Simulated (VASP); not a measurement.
Set up this calculation in VASP 6.6.1, as the native input.

```
Task                   : single point
Functional             : PBE
Potentials or basis    : VASP PAW PBE potentials, release 64 (Zr_sv, S, In_d)
Cutoff                 : 520 eV
k mesh                 : 4 × 4 × 2
Occupations            : methfessel-paxton, width 0.15 eV
Spin                   : collinear spin, zero start
Starting moments       : [0.0, 0.0, 0.0, 0.0, 0.0, 0.0] μB
Dipole correction      : no
Further INCAR settings : ALGO = Fast; EDIFF = 1e-06; NBANDS = 44
```

The structure of ZrInS (a cell with a defect) lies in POSCAR:

```
ZrInS
1.0
    3.8595380000     -0.0037850000     -0.0078030000
   -0.0037850000      3.8025850000     -0.0142290000
   -0.0172560000     -0.0314690000      8.4090490000
Zr S In
2 2 2
Direct
    0.9638349919      0.4848114215      0.2747314454
    0.4935811535      0.9995155314      0.7287350235
    0.0336451976      0.4707510513      0.6288900029
    1.0005486908      0.9758523271      0.9730002387
    0.4634768327      0.0151864676      0.3724482516
    0.5180470976      0.5367975465      0.0065299196
```

The cell was built by a generator and needn't be a form met in nature.

The input as run:

INCAR

```
PREC     = Accurate       # precision mode
ENCUT    = 520            # plane-wave cutoff, eV
EDIFF    = 1E-6           # SCF threshold, eV
ISMEAR   = 1              # smearing method
SIGMA    = 0.15           # smearing width, eV
LREAL    = F              # projectors in reciprocal space
LASPH    = T              # aspherical terms in the spheres
NELM     = 150            # most SCF steps
ALGO     = Fast           # electronic algorithm
ISIF     = 2              # what is computed and relaxed
LWAVE    = F              # write WAVECAR
LCHARG   = T              # write CHGCAR
ISPIN    = 2              # spin polarisation
MAGMOM   = 0 0 0 0 0 0    # initial moments
LORBIT   = 11             # projections on sites
LMAXMIX  = 4              # l up to which the mixer works
GGA      = PE             # functional
LELF     = T              # ELF
LVHAR    = T            
NBANDS   = 44             # bands
```

KPOINTS

```
regular mesh
0
Gamma
  4 4 2
```

Potentials or basis: VASP PAW PBE potentials, release 64 (Zr_sv, S, In_d).

Command:

```bash
$ cat potpaw_PBE.64/Zr_sv/POTCAR potpaw_PBE.64/S/POTCAR potpaw_PBE.64/In_d/POTCAR > POTCAR
$ mpirun -np 1 vasp_std > vasp.out
```

It gave:

```
Pressure                                              : 4.0 GPa
Largest force                                         : 1.525 eV/Å
Band gap on the k mesh                                : none (metal or under the smearing width)
Net moment                                            : 0.00 μB per cell
Valence electrons inside the program's atomic spheres : Zr 9.82, 9.67; S 3.67, 3.68; In 11.66, 11.60
```

Caveat: the k mesh is coarse (spacing up to 0.41 Å⁻¹), so the values aren't converged.

Wall time 8 min on 1 thread of Intel(R) Xeon(R) Platinum 8488C (Sapphire Rapids), on a shared host, peak memory 0.35 GiB.
